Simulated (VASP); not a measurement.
All values below come from PBE GGA, VASP's PBE PAW potentials (set 64) (plane waves; VASP).

The input files of a VASP run:

**POSCAR**
```
Sr
1
    0.0000000000     3.0294630000     2.9769900000
    3.1173090000     0.0000000000     2.9769900000
    3.1173090000     3.0294630000     0.0000000000
Sr
1
Direct
  0.0000000000   0.0000000000   0.0000000000
```

**KPOINTS**
```
Automatic mesh
0
Monkhorst-Pack
7 7 7
0 0 0
```

### INCAR
```
SYSTEM  =  Sr
LREAL  =  .FALSE.
SIGMA  =  0.1
ISIF  =  2   # forces and stress, cell fixed
ISMEAR  =  1   # Methfessel-Paxton
LCHARG  =  .FALSE.
LASPH  =  .TRUE.
ALGO  =  Normal
ENCUT  =  400   # plane-wave cut-off (eV)
LMAXMIX  =  4   # l cut-off of mixed one-centre charges
GGA  =  PE
NELM  =  100   # most electronic steps
PREC  =  Accurate
EDIFF  =  1E-6
LWAVE  =  .FALSE.
```

POTCAR, in this order: Sr_sv (PBE.64 set). Program: vasp_std.

The run wrote:

File OSZICAR:
```
       N       E                     dE             d eps       ncg     rms          rms(c)
DAV:   1     0.306483179721E+02    0.30648E+02   -0.43259E+03  1152   0.780E+02
DAV:   2    -0.362255066782E+00   -0.31011E+02   -0.30715E+02  1268   0.147E+02
DAV:   3    -0.158761150267E+01   -0.12254E+01   -0.12167E+01  1732   0.242E+01
DAV:   4    -0.163330031453E+01   -0.45689E-01   -0.45643E-01  1704   0.402E+00
DAV:   5    -0.163390841245E+01   -0.60810E-03   -0.60781E-03  1870   0.331E-01    0.111E+01
DAV:   6    -0.163468412647E+01   -0.77571E-03   -0.63308E-03  1436   0.107E+00    0.627E+00
DAV:   7    -0.163528603578E+01   -0.60191E-03   -0.11292E-02  1393   0.139E+00    0.282E-01
DAV:   8    -0.163529300274E+01   -0.69670E-05   -0.18171E-03  1809   0.251E-01    0.117E-01
DAV:   9    -0.163531398228E+01   -0.20980E-04   -0.23706E-05  1617   0.520E-02    0.370E-02
DAV:  10    -0.163533006306E+01   -0.16081E-04   -0.93291E-06  1422   0.298E-02    0.348E-02
DAV:  11    -0.163532946889E+01    0.59417E-06   -0.49907E-07   910   0.728E-03
   1 F= -.16353295E+01 E0= -.16340496E+01  d E =-.383950E-02
```

**OUTCAR**
```
------------------------ aborting loop because EDIFF is reached ----------------------------------------
  FORCE on cell =-STRESS in cart. coord.  units (eV):
  Direction    XX          YY          ZZ          XY          YZ          ZX
  --------------------------------------------------------------------------------------
  Total       -0.1544517     -0.0799005     -0.0877822      0.0000000      0.0000000      0.0000000
  in kB       -4.4009902     -2.2767060     -2.5012910      0.0000000      0.0000000      0.0000000
  external PRESSURE =      -3.0596624 kB  Pullay stress =       0.0000000 kB
  volume of cell :       56.23
      direct lattice vectors                 reciprocal lattice vectors
     0.000000000  3.029463000  2.976990000    -0.160394751  0.165045752  0.167954881
     3.117309000  0.000000000  2.976990000     0.160394751 -0.165045752  0.167954881
     3.117309000  3.029463000  0.000000000     0.160394751  0.165045752 -0.167954881
 POSITION                                       TOTAL-FORCE (eV/Angst)
 -----------------------------------------------------------------------------------
      0.00000      0.00000      0.00000         0.000000      0.000000      0.000000
 -----------------------------------------------------------------------------------
    total drift:                               -0.000000     -0.000000     -0.000000
  FREE ENERGIE OF THE ION-ELECTRON SYSTEM (eV)
  ---------------------------------------------------
  free  energy   TOTEN  =        -1.6353294689 eV

  energy  without entropy=       -1.6314899664  energy(sigma->0) =       -1.63404963
```
(Selected blocks of OUTCAR.)

The compound is Sr in the fcc structure, with the cell strained to face-centred orthorhombic (Fmmm). The cell was not relaxed at this level, and its one atom sits on its ideal site. The run is one of a series of settings (KPOINTS 7×7×7 Monkhorst-Pack mesh against the base run), some of them coarse on purpose.
